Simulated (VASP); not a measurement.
Wanted: the native input for a VASP 6.6.1 run.

```
Task                               : single point
Functional                         : HSE06
Potentials or basis                : VASP PAW PBE potentials, release 64 (K_sv, H)
Cutoff                             : 520 eV
k mesh                             : 6 × 6 × 6
Occupations                        : gaussian, width 0.01 eV
Spin                               : no spin polarisation
Dipole correction                  : no
Grid for exact exchange (PRECFOCK) : Normal
Further INCAR settings             : ALGO = Normal; EDIFF = 1e-06; NBANDS = 12
Share of exact exchange            : 0.25
Screening parameter                : 0.2079 1/Å
```

The system is KH.

```xyz
2
Lattice="3.4149 0.0000 0.0000 0.0000 3.4149 0.0000 0.0000 0.0000 3.3644" Properties=species:S:1:pos:R:3 pbc="T T T"
K     0.0000    0.0000    0.0000
H     1.7074    1.7074    1.6822
```

This cell differs from its parent crystal: biaxial xy strain +1.5%.

One way to write it, as run:

POSCAR

```
KH
1.0
    3.4148773062      0.0000000000      0.0000000000
    0.0000000000      3.4148773062      0.0000000000
    0.0000000000      0.0000000000      3.3644111391
K H
1 1
Direct
    0.0000000000      0.0000000000      0.0000000000
    0.5000000000      0.5000000000      0.5000000000
```

INCAR.step1

```
PREC     = Accurate       # precision mode
ENCUT    = 520            # plane-wave cutoff, eV
EDIFF    = 1E-5           # SCF threshold, eV
ISMEAR   = 0              # smearing method
SIGMA    = 0.01           # smearing width, eV
LREAL    = F              # projectors in reciprocal space
LASPH    = T              # aspherical terms in the spheres
NELM     = 100            # most SCF steps
ALGO     = Normal         # electronic algorithm
ISIF     = 2              # what is computed and relaxed
LWAVE    = T              # write WAVECAR
LCHARG   = F              # write CHGCAR
NBANDS   = 12             # bands
GGA      = PE             # functional
```

INCAR.step2

```
PREC     = Accurate       # precision mode
ENCUT    = 520            # plane-wave cutoff, eV
EDIFF    = 1E-6           # SCF threshold, eV
ISMEAR   = 0              # smearing method
SIGMA    = 0.01           # smearing width, eV
LREAL    = F              # projectors in reciprocal space
LASPH    = T              # aspherical terms in the spheres
NELM     = 100            # most SCF steps
ALGO     = Normal         # electronic algorithm
ISIF     = 2              # what is computed and relaxed
LWAVE    = F              # write WAVECAR
LCHARG   = F              # write CHGCAR
GGA      = PE             # functional
LHFCALC  = T              # exact exchange
HFSCREEN = 0.2079         # screening, 1/A
PRECFOCK = Normal       
NBANDS   = 12             # bands
ISTART   = 1
```

KPOINTS

```
Automatic mesh
0
Gamma
  6 6 6
```

Potentials or basis: VASP PAW PBE potentials, release 64 (K_sv, H).

Run with:

```bash
$ cat potpaw_PBE.64/K_sv/POTCAR potpaw_PBE.64/H/POTCAR > POTCAR
$ cp INCAR.step1 INCAR
$ mpirun -np 1 vasp_std > vasp.out
$ cp INCAR.step2 INCAR
$ mpirun -np 1 vasp_std > vasp.out
```

It gave:

| Item | Value |
| --- | --- |
| Pressure | -0.1 GPa |
| Band gap on the k mesh | 3.12 eV (least direct gap 4.70 eV) |

Caveat: the cell differs from its parent crystal (biaxial xy strain +1.5%); the PAW data sets were made with another functional, which shifts forces and pressure a little.

Wall time 15 min on 1 thread of AMD EPYC 9R45 96-Core Processor (Zen 5), with other jobs on the host, peak memory 0.26 GiB.
